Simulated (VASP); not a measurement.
Output of a VASP run:

### OSZICAR
```
       N       E                     dE             d eps       ncg     rms          rms(c)
DAV:   1     0.131646461213E+03    0.13165E+03   -0.90104E+03   448   0.117E+03
DAV:   2    -0.881681643012E+00   -0.13253E+03   -0.13044E+03   484   0.333E+02
DAV:   3    -0.105296835939E+02   -0.96480E+01   -0.96014E+01   550   0.938E+01
DAV:   4    -0.106822917134E+02   -0.15261E+00   -0.15233E+00   538   0.129E+01
DAV:   5    -0.106859932637E+02   -0.37016E-02   -0.37012E-02   572   0.190E+00    0.346E+00
DAV:   6    -0.100299867926E+02    0.65601E+00   -0.14117E+00   524   0.617E+00    0.278E+00
DAV:   7    -0.997920450878E+01    0.50782E-01   -0.24044E-01   504   0.242E+00    0.180E+00
DAV:   8    -0.998937901312E+01   -0.10175E-01   -0.17355E-02   454   0.122E+00    0.524E-01
DAV:   9    -0.998924102764E+01    0.13799E-03   -0.76594E-04   592   0.232E-01    0.383E-01
DAV:  10    -0.999091925969E+01   -0.16782E-02   -0.38955E-03   448   0.379E-01    0.139E-01
DAV:  11    -0.999094589873E+01   -0.26639E-04   -0.14263E-04   514   0.106E-01    0.198E-02
DAV:  12    -0.999097399620E+01   -0.28097E-04   -0.50646E-05   448   0.382E-02    0.552E-03
DAV:  13    -0.999097296928E+01    0.10269E-05   -0.98665E-06   532   0.155E-02    0.398E-03
DAV:  14    -0.999097289021E+01    0.79074E-07   -0.47624E-07   320   0.720E-03
   1 F= -.99909729E+01 E0= -.99891026E+01  d E =-.374063E-02
```

### OUTCAR
```
------------------------ aborting loop because EDIFF is reached ----------------------------------------
  FORCE on cell =-STRESS in cart. coord.  units (eV):
  Direction    XX          YY          ZZ          XY          YZ          ZX
  --------------------------------------------------------------------------------------
  Total       -0.3312785     -0.3312785     -0.3312785      0.0000000      0.0000000     -0.0000000
  in kB       -7.5898051     -7.5898051     -7.5898051      0.0000000      0.0000000     -0.0000000
  external PRESSURE =      -7.5898051 kB  Pullay stress =       0.0000000 kB
  volume of cell :       69.93
      direct lattice vectors                 reciprocal lattice vectors
     0.000000000  3.270000000  3.270000000    -0.152905199  0.152905199  0.152905199
     3.270000000  0.000000000  3.270000000     0.152905199 -0.152905199  0.152905199
     3.270000000  3.270000000  0.000000000     0.152905199  0.152905199 -0.152905199
 POSITION                                       TOTAL-FORCE (eV/Angst)
 -----------------------------------------------------------------------------------
      1.63500      1.63500      1.63500        -0.000000      0.000000     -0.000000
      4.90500      4.90500      4.90500         0.000000     -0.000000     -0.000000
      0.00000      0.00000      0.00000         0.000000      0.000000      0.000000
 -----------------------------------------------------------------------------------
    total drift:                                0.000000     -0.000000      0.000000
  FREE ENERGIE OF THE ION-ELECTRON SYSTEM (eV)
  ---------------------------------------------------
  free  energy   TOTEN  =        -9.9909728902 eV

  energy  without entropy=       -9.9872322614  energy(sigma->0) =       -9.98910258
```
(Selected blocks of OUTCAR.)

File POSCAR:
```
Na2S
1
    0.0000000000     3.2700000000     3.2700000000
    3.2700000000     0.0000000000     3.2700000000
    3.2700000000     3.2700000000     0.0000000000
Na S
2 1
Direct
  0.2500000000   0.2500000000   0.2500000000
  0.7500000000   0.7500000000   0.7500000000
  0.0000000000   0.0000000000   0.0000000000
```

Q: Reconstruct the remaining input files.

A: One answer among several that fit: the input of the run itself, PBE GGA, plane waves, VASP's PBE PAW potentials (set 64).

KPOINTS:
```
K-points
0
gamma
6 6 6
```

INCAR:
```
# general
SYSTEM  =  Na2S
PREC    =  Accurate
ENCUT   =  400   # plane-wave cut-off (eV)
LREAL   =  .False.   # projection in real space or not
LASPH   =  .True.
NELECT  =  19.9

# electronic loop
EDIFF   =  1E-6   # SCF stop (eV)
NELM    =  100   # most electronic steps
ALGO    =  Normal

# smearing
ISMEAR  =  0
SIGMA   =  0.05   # width (eV)

# functional
GGA     =  PE

# ions
ISIF    =  2

# output
LWAVE   =  .False.
LCHARG  =  .False.
```

POTCAR, in this order: Na_pv S (PBE.64 set). Program: vasp_std.

The cell is charged, with a uniform compensating background.

The compound is Na2S in the antifluorite structure. The cell was not relaxed at this level. The run is one of a series of settings (NELECT = 19.9 against the base run), some of them coarse on purpose.
